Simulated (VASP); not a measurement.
These are optB86b-vdW, VASP's PBE PAW potentials (set 64) (plane waves; VASP) values and carry that method's errors.

A VASP calculation is set up with these files.

### KPOINTS
```
kpoints
0
gamma
 11 11 11
```

**POSCAR**
```
Yb
1
    0.0000000000     2.6508494435     2.6508494435
    2.6508494435     0.0000000000     2.6508494435
    2.6508494435     2.6508494435    -0.0000000000
Yb
1
Direct
  0.0000000000   0.0000000000   1.0000000000
```

**INCAR**
```
SYSTEM=Yb
PREC=Accurate; ENCUT=520; LREAL=F
LASPH=T
EDIFF=1E-6; NELM=100; ALGO=Normal
LMAXMIX=6
ISMEAR=1; SIGMA=0.1
GGA=MK; LUSE_VDW=T; AGGAC=0.0
PARAM1=0.1234; PARAM2=1.0
IBRION=2; NSW=60; ISIF=3
EDIFFG=-0.01
LWAVE=F; LCHARG=F
```

POTCAR, in this order: Yb_2 (PBE.64 set). Program: vasp_std.

Output of the run:

### OUTCAR
```
 ion  position               nearest neighbor table
   1  0.000  0.000  0.000-
  LATTYP: Found a face centered cubic cell.
 ALAT       =     5.3016988870
 Subroutine PRICEL returns:
 Original cell was already a primitive cell.
 Subroutine GETGRP returns: Found 48 space group operations
The static configuration has the point symmetry O_h .
The dynamic configuration has the point symmetry O_h .
 Subroutine INISYM returns: Found 48 space group operations
 Subroutine IBZKPT returns following result:
 Found     56 irreducible k-points:

 Following reciprocal coordinates:
            Coordinates               Weight
  0.000000  0.000000  0.000000      1.000000
  0.090909  0.000000  0.000000      8.000000
  0.181818  0.000000  0.000000      8.000000
  0.272727  0.000000  0.000000      8.000000
  0.363636  0.000000  0.000000      8.000000
  0.454545  0.000000  0.000000      8.000000
  0.090909  0.090909  0.000000      6.000000
  0.181818  0.090909  0.000000     24.000000
  0.272727  0.090909  0.000000     24.000000
  0.363636  0.090909  0.000000     24.000000
...
```

**OSZICAR**
```
       N       E                     dE             d eps       ncg     rms          rms(c)
DAV:   1     0.519480013381E+01    0.51948E+01   -0.43965E+03   928   0.874E+02
DAV:   2     0.952729566600E+00   -0.42421E+01   -0.41888E+01  1168   0.502E+01
DAV:   3     0.929438672473E+00   -0.23291E-01   -0.23288E-01  1240   0.418E+00
DAV:   4     0.929395396432E+00   -0.43276E-04   -0.43276E-04  1256   0.157E-01
DAV:   5     0.929395303778E+00   -0.92655E-07   -0.92658E-07  1208   0.488E-03    0.808E+00
DAV:   6     0.918680971003E+00   -0.10714E-01   -0.12709E-03  1096   0.288E-01    0.485E+00
DAV:   7     0.912494660378E+00   -0.61863E-02   -0.28910E-03  1096   0.471E-01    0.585E-02
DAV:   8     0.912442883906E+00   -0.51776E-04   -0.67294E-05   960   0.748E-02    0.137E-02
DAV:   9     0.912436327666E+00   -0.65562E-05   -0.87923E-06  1112   0.263E-02    0.335E-03
DAV:  10     0.912436851356E+00    0.52369E-06   -0.21967E-06   976   0.120E-02
   1 F= 0.91243685E+00 E0= 0.91212262E+00  d E =0.912437E+00
```

### OUTCAR
```
------------------------ aborting loop because EDIFF is reached ----------------------------------------
  FORCE on cell =-STRESS in cart. coord.  units (eV):
  Direction    XX          YY          ZZ          XY          YZ          ZX
  --------------------------------------------------------------------------------------
  Total       -0.0079181     -0.0079181     -0.0079181      0.0000000     -0.0000000      0.0000000
  in kB       -0.3405210     -0.3405210     -0.3405210      0.0000000     -0.0000000      0.0000000
  external PRESSURE =      -0.3405210 kB  Pullay stress =       0.0000000 kB
  volume of cell :       37.26
      direct lattice vectors                 reciprocal lattice vectors
     0.000000000  2.650849443  2.650849443    -0.188618785  0.188618785  0.188618785
     2.650849443  0.000000000  2.650849443     0.188618785 -0.188618785  0.188618785
     2.650849443  2.650849443  0.000000000     0.188618785  0.188618785 -0.188618785
 POSITION                                       TOTAL-FORCE (eV/Angst)
 -----------------------------------------------------------------------------------
      0.00000      0.00000      0.00000         0.000000     -0.000000      0.000000
 -----------------------------------------------------------------------------------
    total drift:                               -0.000000     -0.000000     -0.000000
  FREE ENERGIE OF THE ION-ELECTRON SYSTEM (eV)
  ---------------------------------------------------
  free  energy   TOTEN  =         0.9124368514 eV

  energy  without entropy=        0.9114941534  energy(sigma->0) =        0.91212262

 reached required accuracy - stopping structural energy minimisation
```
(Selected blocks of OUTCAR.)

The 4f electrons are frozen in the core of the lanthanide potential, so the levels of Yb's filled, non-magnetic 4f shell are missing from the bands.

The compound is Yb in the fcc structure. It was relaxed first, which changed the volume by -9 %. The start is the result of an earlier pass.
